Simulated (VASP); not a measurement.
# LuSb (F-43m) in VASP: notebook

The runs below take LuSb through single point, with r2SCAN, PBE.

All numbers are computed with VASP 6.6.1; they aren't measurements. Logs are shortened: lines on timing, memory, paths and dates and some standing lists are left out, and cuts for length are marked.

## (1) The cell of the first run

It takes space group F-43m (No. 216, cubic). The conventional cell has a = 6.871 Å, b = 6.871 Å, c = 6.871 Å, α = 90.00°, β = 90.00°, γ = 90.00°. Lu (site symmetry -43m) has 4 Sb at 2.98 Å within 3.9 Å. Within 3.9 Å of Sb (site symmetry -43m) lie 4 Lu at 2.98 Å.

## (2) Single point, r2SCAN (40.56 Å³/atom)

File POSCAR:

```
LuSb
1.0
    0.0000000000      3.4357246568      3.4357246568
    3.4357246568      0.0000000000      3.4357246568
    3.4357246568      3.4357246568      0.0000000000
Lu Sb
1 1
Direct
    0.0000000000      0.0000000000      0.0000000000
    0.2500000000      0.2500000000      0.2500000000
```

File INCAR.step1:

```
  PREC = Accurate
  ENCUT = 660
  ISMEAR = 0
  SIGMA = 0.01
  LREAL = False
  LASPH = True
  NELM = 120
  NBANDS = 22
  GGA = PE
  ALGO = Normal
  EDIFF = 1E-5
  LWAVE = True
  LCHARG = False
  GGA_COMPAT = False
```

File INCAR.step2:

```
  PREC = Accurate
  ENCUT = 660
  EDIFF = 1E-6
  ISMEAR = 0
  SIGMA = 0.01
  LREAL = False
  LASPH = True
  NELM = 120
  ALGO = Normal
  ISIF = 2
  LWAVE = False
  LCHARG = False
  METAGGA = R2SCAN
  LMIXTAU = True
  NBANDS = 22
  ISTART = 1
  GGA_COMPAT = False
```

File KPOINTS:

```
regular mesh
0
Gamma
  6 6 6
```

Potentials or basis: VASP PAW PBE potentials, release 64 (Lu, Sb).

Started as:

```sh
$ cat potpaw_PBE.64/Lu/POTCAR potpaw_PBE.64/Sb/POTCAR > POTCAR
$ cp INCAR.step1 INCAR
$ mpirun -np 1 vasp_std > vasp.out
$ cp INCAR.step2 INCAR
$ mpirun -np 1 vasp_std > vasp.out
```

OUTCAR:

```text
PREC = Accurate
   ENCUT = 660
   EDIFF = 1E-6
   ISMEAR = 0
   LREAL = False
   LASPH = True
   NELM = 120
   ISIF = 2
   METAGGA = R2SCAN
   ISTART = 1

 ion  position               nearest neighbor table
   1  0.000  0.000  0.000-   2 2.98   2 2.98   2 2.98   2 2.98
   2  0.250  0.250  0.250-   1 2.98   1 2.98   1 2.98   1 2.98

  LATTYP: Found a face centered cubic cell.
 ALAT       =     6.8714493136

  Lattice vectors:

 A1 = (   0.0000000000,   3.4357246568,   3.4357246568)
 A2 = (   3.4357246568,   0.0000000000,   3.4357246568)
 A3 = (   3.4357246568,   3.4357246568,   0.0000000000)

Analysis of symmetry for initial positions (statically):
=====================================================================
 Subroutine PRICEL returns:
 Original cell was already a primitive cell.

 Routine SETGRP: Setting up the symmetry group for a
 face centered cubic supercell.

 Subroutine GETGRP returns: Found 24 space group operations
 (whereof 24 operations were pure point group operations)
 out of a pool of 48 trial point group operations.

The static configuration has the point symmetry T_d .

Analysis of symmetry for dynamics (positions and initial velocities):
=====================================================================
 Subroutine PRICEL returns:
 Original cell was already a primitive cell.

 Routine SETGRP: Setting up the symmetry group for a
 face centered cubic supercell.

 Subroutine GETGRP returns: Found 24 space group operations
 (whereof 24 operations were pure point group operations)
 out of a pool of 48 trial point group operations.

The dynamic configuration has the point symmetry T_d .

 Subroutine INISYM returns: Found 24 space group operations
 (whereof 24 operations are pure point group operations),
 and found     1 'primitive' translations

----------------------------------------------------------------------------------------

                                     Primitive cell

  volume of cell :      81.1120

  direct lattice vectors                    reciprocal lattice vectors
     0.000000000  3.435724657  3.435724657    -0.145529706  0.145529706  0.145529706
     3.435724657  0.000000000  3.435724657     0.145529706 -0.145529706  0.145529706
     3.435724657  3.435724657  0.000000000     0.145529706  0.145529706 -0.145529706

  length of vectors
     4.858848406  4.858848406  4.858848406     0.252064845  0.252064845  0.252064845

  position of ions in fractional coordinates (direct lattice)
     0.000000000  0.000000000  0.000000000
     0.250000000  0.250000000  0.250000000

  ion indices of the primitive-cell ions
   primitive index   ion index
                 1           1
                 2           2

----------------------------------------------------------------------------------------

 KPOINTS: regular mesh

Automatic generation of k-mesh.
 Grid dimensions read from file:
 generate k-points for:    6    6    6

 Generating k-lattice:

  Cartesian coordinates                     Fractional coordinates (reciprocal lattice)
    -0.024254951  0.024254951  0.024254951     0.166666667  0.000000000  0.000000000
     0.024254951 -0.024254951  0.024254951     0.000000000  0.166666667  0.000000000
     0.024254951  0.024254951 -0.024254951     0.000000000  0.000000000  0.166666667

  Length of vectors
     0.042010808  0.042010808  0.042010808

  Shift w.r.t. Gamma in fractional coordinates (k-lattice)
     0.000000000  0.000000000  0.000000000

 Subroutine IBZKPT returns following result:
 ===========================================

 Found     16 irreducible k-points:

 Following reciprocal coordinates:
            Coordinates               Weight
  0.000000  0.000000  0.000000      1.000000
  0.166667  0.000000  0.000000      8.000000
  0.333333  0.000000  0.000000      8.000000
  0.500000  0.000000  0.000000      4.000000
  0.166667  0.166667  0.000000      6.000000
  0.333333  0.166667  0.000000     24.000000
[... 8 lines left out ...]
 -0.333333  0.333333  0.166667     24.000000
 -0.333333  0.500000  0.166667     12.000000
   k-points           NKPTS =     16   k-points in BZ     NKDIM =     16   number of bands    NBANDS=     22
   number of dos      NEDOS =    301   number of ions     NIONS =      2
   total plane-waves  NPLWV =  74088
   dimension x,y,z NGX =    42 NGY =   42 NGZ =   42
   dimension x,y,z NGXF=    84 NGYF=   84 NGZF=   84
   ions per type =               1   1
   NGX,Y,Z   is equivalent  to a cutoff of  14.37, 14.37, 14.37 a.u.
   NGXF,Y,Z  is equivalent  to a cutoff of  28.74, 28.74, 28.74 a.u.
 SYSTEM =  unknown system
   PREC   = accura    normal or accurate (medium, high low for compatibility)
   ISTART =      1    job   : 0-new  1-cont  2-samecut
   ICHARG =      0    charge: 1-file 2-atom 10-const
   ISPIN  =      1    spin polarized calculation?
   LNONCOLLINEAR =      F non collinear calculations
   LSORBIT =      F    spin-orbit coupling
   LASPH  =      T    aspherical Exc in radial PAW
   ENCUT  =  660.0 eV  48.51 Ry    6.96 a.u.  10.18 10.18 10.18*2*pi/ulx,y,z
   NELM   =    120;   NELMIN=  2; NELMDL=  0     # of ELM steps
   EDIFF  = 0.1E-05   stopping-criterion for ELM
   LREAL  =      F    real-space projection
   EDIFFG = 0.1E-04   stopping-criterion for IOM
   NSW    =      0    number of steps for IOM
   IBRION =     -1    ionic relax: 0-MD 1-quasi-New 2-CG
   NFREE  =      0    steps in history (QN), initial steepest desc. (CG)
   ISIF   =      2    stress and relaxation
   ISYM   =      2    0-nonsym 1-usesym 2-fastsym
   POTIM  = 0.5000    time-step for ionic-motion
   TEBEG  =    0.0;   TEEND  =   0.0 temperature during run
   PSTRESS=    0.0 pullay stress
   NELECT =      30.0000    total number of electrons
   NUPDOWN=      -1.0000    fix difference up-down
   EMIN   =  10.00;   EMAX   =-10.00  energy-range for DOS
   EFERMI =   0.00;   METHOD = LEGACY
   ISMEAR =     0;   SIGMA  =   0.01  broadening in eV -4-tet -1-fermi 0-gaus
   EFERMI_NEDOS =   21; number of points for ismear=-14 and -15
   IALGO  =     38    algorithm
   IMIX   =      4    mixing-type and parameters
     AMIX     =   0.40;   BMIX     =  1.00
     AMIX_MAG =   1.60;   BMIX_MAG =  1.00
  volume/ion in A,a.u.               =      40.56       273.69
  Fermi-wavevector in a.u.,A,eV,Ry     =   1.175133  2.220679 18.788786  1.380937
  Thomas-Fermi vector in A             =   2.311518
   LORBIT       =      0    0 simple, 1 ext, 2 COOP (PROOUT), +10 PAW based schemes
   METAGGA = R2SCAN    functional components
   LHFCALC =     F    Hartree Fock is set to
   AEXX    =    0.0000 exact exchange contribution
   IVDW    =     0    specifies the selected vdW correction
   LEPSILON=     F    determine dielectric tensor
   LRPA    =     F    only Hartree local field effects (RPA)
 non-spin polarized calculation
 Gauss-broadening in eV      SIGMA  =   0.01
  energy-cutoff  :      660.00
  volume of cell :       81.11
 maximum number of plane-waves:      3143
 NGX is ok and might be reduce to    42
   NGX = 21   NGY = 21   NGZ = 21

 number of electron      29.9999999 magnetization

 Free energy of the ion-electron system (eV)
  ---------------------------------------------------
  ext. energy  EPLUGINS =         0.00000000
  ---------------------------------------------------
  free energy    TOTEN  =       -65.18184915 eV

  energy without entropy =      -65.18184915  energy(sigma->0) =      -65.18184915

 E-fermi :   1.2275     XC(G=0):  -8.8599

 val. band max:        1.0245161796   @ k =   0.5000   0.5000   0.0000
 cond. band min:       2.8938406624   @ k =   0.5000   0.5000   0.0000
 fundamental gap:      1.8693244828
 Fermi energy:         1.2274947545

 k-point     1 :       0.0000    0.0000    0.0000
  band No.  band energies     occupation
      1     -56.5567      2.00000
      2     -26.5350      2.00000
      3     -26.5350      2.00000
      4     -26.5350      2.00000
      5      -7.3167      2.00000
      6      -3.6821      2.00000
[... 14 lines left out ...]
     21       8.0710      0.00000
     22       8.6697      0.00000

 k-point     2 :       0.1667    0.0000    0.0000
  band No.  band energies     occupation
      1     -56.5566      2.00000
      2     -26.5393      2.00000
      3     -26.5357      2.00000
      4     -26.5357      2.00000
      5      -7.1608      2.00000
      6      -3.6819      2.00000
[... 14 lines left out ...]
     21       7.7909      0.00000
     22       8.4545      0.00000

 k-point     3 :       0.3333    0.0000    0.0000
  band No.  band energies     occupation
      1     -56.5565      2.00000
      2     -26.5479      2.00000
      3     -26.5371      2.00000
      4     -26.5370      2.00000
      5      -6.8150      2.00000
      6      -3.6807      2.00000
[... 14 lines left out ...]
     21       6.7647      0.00000
     22       8.9715      0.00000

 k-point     4 :       0.5000    0.0000    0.0000
  band No.  band energies     occupation
      1     -56.5564      2.00000
      2     -26.5521      2.00000
      3     -26.5377      2.00000
      4     -26.5377      2.00000
      5      -6.6199      2.00000
      6      -3.6806      2.00000
[... 14 lines left out ...]
     21       6.3142      0.00000
     22      10.3296      0.00000

 k-point     5 :       0.1667    0.1667    0.0000
  band No.  band energies     occupation
      1     -56.5566      2.00000
      2     -26.5394      2.00000
      3     -26.5366      2.00000
      4     -26.5366      2.00000
      5      -7.1081      2.00000
      6      -3.6822      2.00000
[... 217 lines left out ...]
 k-point    14 :       0.5000    0.3333    0.1667
  band No.  band energies     occupation
      1     -56.5564      2.00000
      2     -26.5490      2.00000
      3     -26.5415      2.00000
      4     -26.5390      2.00000
      5      -6.5704      2.00000
      6      -3.6867      2.00000
[... 14 lines left out ...]
     21       7.9619      0.00000
     22       8.8052      0.00000

 k-point    15 :      -0.3333    0.3333    0.1667
  band No.  band energies     occupation
      1     -56.5564      2.00000
      2     -26.5503      2.00000
      3     -26.5430      2.00000
      4     -26.5399      2.00000
      5      -6.4354      2.00000
      6      -3.6900      2.00000
[... 14 lines left out ...]
     21       8.1913      0.00000
     22       9.4825      0.00000

 k-point    16 :      -0.3333    0.5000    0.1667
  band No.  band energies     occupation
      1     -56.5563      2.00000
      2     -26.5509      2.00000
      3     -26.5428      2.00000
      4     -26.5413      2.00000
      5      -6.3694      2.00000
      6      -3.6917      2.00000
[... 14 lines left out ...]
     21       9.2068      0.00000
     22       9.2716      0.00000

------------------------ aborting loop because EDIFF is reached ----------------------------------------

  FORCE on cell =-STRESS in cart. coord.  units (eV):
  Direction    XX          YY          ZZ          XY          YZ          ZX
  --------------------------------------------------------------------------------------
  -------------------------------------------------------------------------------------
  Total       -0.4830664     -0.4830664     -0.4830664     -0.0000000     -0.0000000      0.0000000
  in kB       -9.5418443     -9.5418443     -9.5418443     -0.0000000     -0.0000000      0.0000000
  external PRESSURE =      -9.5418443 kB  Pullay stress =       0.0000000 kB

 VOLUME and BASIS-vectors are now :
 -----------------------------------------------------------------------------
  energy-cutoff  :      660.00
  volume of cell :       81.11
      direct lattice vectors                 reciprocal lattice vectors
     0.000000000  3.435724657  3.435724657    -0.145529706  0.145529706  0.145529706
     3.435724657  0.000000000  3.435724657     0.145529706 -0.145529706  0.145529706
     3.435724657  3.435724657  0.000000000     0.145529706  0.145529706 -0.145529706

 POSITION                                       TOTAL-FORCE (eV/Angst)
 -----------------------------------------------------------------------------------
      0.00000      0.00000      0.00000        -0.000000      0.000000     -0.000000
      1.71786      1.71786      1.71786         0.000000     -0.000000      0.000000
 -----------------------------------------------------------------------------------
    total drift:                                0.000000      0.000000      0.000000

  FREE ENERGIE OF THE ION-ELECTRON SYSTEM (eV)
  ---------------------------------------------------
  free  energy   TOTEN  =       -65.1818491453 eV

  energy  without entropy=      -65.1818491453  energy(sigma->0) =      -65.18184915
```

It took 3.9 min on 1 thread of Intel Xeon (Emerald Rapids), shared host; peak memory 0.31 GiB.

What came out:

| Property | Result |
| --- | --- |
| Free energy | -65.1818 eV |
| Pressure | -1.0 GPa |
| Band gap on the k mesh | 1.87 eV |

Caveat: the structure was generated, so it needn't be the stable form of LuSb; the PAW data sets were made with another functional, which shifts forces and pressure a little; spin-orbit coupling is left out, which moves the levels of the heavy elements. A k mesh can miss the band edges.

[end of part 1 of 2]
